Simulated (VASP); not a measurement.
```xyz
2
Lattice="1.3554 -2.3352 0.0000 1.3554 2.3352 0.0000 0.0000 0.0000 4.8150" Properties=species:S:1:pos:R:3 pbc="T T T"
Zn     1.3554     0.7784     1.2038
Zn     1.4470    -0.7784     3.6113
```

The base run (VASP): PBE GGA, plane waves, VASP's PBE PAW potentials (set 64). Run with 400 eV cut-off, 14×14×7 Γ-centred mesh, first-order Methfessel-Paxton smearing of 0.10 eV, potentials Zn.

One setting is varied; ΔE counts from the most expensive setting. The base run took about 40 core-seconds. Times come from single runs on busy shared machines, so they are rough: good to a factor of about 2.

Pressures at a finite cut-off, here 400 eV, hold a Pulay part, which wasn't tested here.

| setting | cost over the base run | electronic steps | ΔE (meV/atom) | pressure (GPa) |
|---|---|---|---|---|
| KGAMMA = .TRUE., KSPACING = 0.6, KPOINTS file removed | about 1/10 | 11 | -12.8 | -0.36 |
| KGAMMA = .TRUE., KSPACING = 0.5, KPOINTS file removed | about 1/7 | 11 | 29.4 | -0.13 |
| KGAMMA = .TRUE., KSPACING = 0.35, KPOINTS file removed | about 1/4 | 11 | 1.4 | -1.20 |
| KGAMMA = .TRUE., KSPACING = 0.2, KPOINTS file removed | within a factor of 2 | 11 | -0.3 | -1.35 |
| base run | reference | 11 | -0.3 | -1.35 |
| KGAMMA = .TRUE., KSPACING = 0.16, KPOINTS file removed | within a factor of 2 | 11 | 0.0 | -1.41 |

Left out are runs that failed, have no time on record or changed the cell.

The compound is Zn in the hcp structure. The cell was not relaxed at this level, it is distorted from the ideal structure.
